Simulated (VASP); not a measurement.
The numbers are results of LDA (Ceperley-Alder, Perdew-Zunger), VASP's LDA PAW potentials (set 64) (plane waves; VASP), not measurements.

The input files of a VASP run:

File KPOINTS_OPT:
```
k-points along high-symmetry lines
15
Line-mode
Reciprocal
  0.000000   0.000000   0.000000 ! GAMMA
  0.500000   0.500000   0.000000 ! S

  0.000000   0.000000   0.000000 ! GAMMA
  0.000000   0.000000   0.500000 ! Z

  0.000000   0.000000   0.000000 ! GAMMA
  0.500000   0.000000   0.000000 ! X

  0.000000   0.000000   0.000000 ! GAMMA
  0.000000   0.500000   0.000000 ! Y

  0.000000   0.000000   0.000000 ! GAMMA
  0.500000   0.000000   0.500000 ! U

  0.000000   0.000000   0.000000 ! GAMMA
  0.000000   0.500000   0.500000 ! T

  0.500000   0.500000   0.000000 ! S
  0.500000   0.500000   0.500000 ! R

  0.000000   0.000000   0.500000 ! Z
  0.500000   0.500000   0.500000 ! R
```

### INCAR
```
! general
SYSTEM   =  InP
PREC     =  Accurate
ENCUT    =  400
LREAL    =  .FALSE.   ! projection in real space or not
LASPH    =  .TRUE.   ! aspherical one-centre terms

! electronic loop
EDIFF    =  1E-6   ! SCF stop (eV)
NELM     =  100   ! most electronic steps
ALGO     =  Normal   ! blocked Davidson
LMAXMIX  =  4   ! l cut-off of mixed one-centre charges

! smearing
ISMEAR   =  0
SIGMA    =  0.05

! ions
ISIF     =  2   ! forces and stress, cell fixed

! output
LWAVE    =  .TRUE.
LCHARG   =  .FALSE.
LORBIT   =  11   ! lm-projected
```

### POSCAR
```
InP
5.8141730
  0.7096160013   0.0000000000   0.0000000000
  0.0000000000   0.7096160013   0.0000000000
  0.0000000000   0.0000000000   1.0000000471
In P
2 2
direct
  0.0000000000   0.0000000000   0.0000000000
  0.5000000000   0.5000000000   0.5000000000
  0.5000000000   0.0000000000   0.2500000000
  0.0000000000   0.5000000000   0.7500000000
```

File KPOINTS:
```
Automatic
0
Gamma
 6 6 4
0 0 0
```

POTCAR, in this order: In_d P (LDA.64 set). Program: vasp_std.

What VASP printed:

**OSZICAR**
```
       N       E                     dE             d eps       ncg     rms          rms(c)
DAV:   1     0.273796114702E+03    0.27380E+03   -0.14673E+04  1320   0.157E+03
DAV:   2     0.735089935405E+01   -0.26645E+03   -0.26150E+03  1368   0.386E+02
DAV:   3    -0.191477951690E+02   -0.26499E+02   -0.25797E+02  1632   0.141E+02
DAV:   4    -0.201723742723E+02   -0.10246E+01   -0.10225E+01  1640   0.302E+01
DAV:   5    -0.202276273218E+02   -0.55253E-01   -0.55248E-01  2104   0.594E+00    0.854E+00
DAV:   6    -0.194280848130E+02    0.79954E+00   -0.17500E+00  1824   0.187E+01    0.490E+00
DAV:   7    -0.193512745232E+02    0.76810E-01   -0.62127E-01  2058   0.506E+00    0.160E+00
DAV:   8    -0.193393137155E+02    0.11961E-01   -0.79180E-02  2034   0.338E+00    0.687E-01
DAV:   9    -0.193384411607E+02    0.87255E-03   -0.14030E-02  1812   0.189E+00    0.232E-01
DAV:  10    -0.193380428436E+02    0.39832E-03   -0.16095E-03  2058   0.586E-01    0.113E-01
DAV:  11    -0.193380505597E+02   -0.77161E-05   -0.38698E-04  2038   0.179E-01    0.120E-01
DAV:  12    -0.193380468218E+02    0.37379E-05   -0.50285E-05  1740   0.480E-02    0.296E-02
DAV:  13    -0.193380470218E+02   -0.20004E-06   -0.33306E-06  1244   0.146E-02
   1 F= -.19338047E+02 E0= -.19338047E+02  d E =-.300658E-12
       N       E                     dE             ncg
       N       E                     dE             ncg
       N       E                     dE             ncg
       N       E                     dE             ncg
```

**OUTCAR**
```
------------------------ aborting loop because EDIFF is reached ----------------------------------------
  FORCE on cell =-STRESS in cart. coord.  units (eV):
  Direction    XX          YY          ZZ          XY          YZ          ZX
  --------------------------------------------------------------------------------------
  Total       -0.0179637     -0.0179637      0.0118008      0.0000000      0.0000000      0.0000000
  in kB       -0.2908001     -0.2908001      0.1910345      0.0000000      0.0000000      0.0000000
  external PRESSURE =      -0.1301886 kB  Pullay stress =       0.0000000 kB
  volume of cell :       98.97
      direct lattice vectors                 reciprocal lattice vectors
     4.125830195  0.000000000  0.000000000     0.242375462  0.000000000  0.000000000
     0.000000000  4.125830195  0.000000000     0.000000000  0.242375462  0.000000000
     0.000000000  0.000000000  5.814173274     0.000000000  0.000000000  0.171993498
  FREE ENERGIE OF THE ION-ELECTRON SYSTEM (eV)
  ---------------------------------------------------
  free  energy   TOTEN  =       -19.3380470218 eV

  energy  without entropy=      -19.3380470218  energy(sigma->0) =      -19.33804702

 total charge

# of ion       s       p       d       tot
------------------------------------------
    1        0.846   0.802   9.899  11.547
    2        0.846   0.802   9.899  11.547
    3        1.033   1.494   0.000   2.527
    4        1.033   1.494   0.000   2.527
--------------------------------------------------
tot          3.758   4.592  19.797  28.147
```
(Selected blocks of OUTCAR.)

The compound is InP in the zinc blende structure. This is a bulk cell without vacuum that stands for a film held at an in-plane strain of +0 % and +0 %. Its c axis is slightly shorter than √2 a, so the cell is slightly tetragonal. Unstrained zinc blende is cubic, so this small distortion is a numerical artefact and not a property of InP.
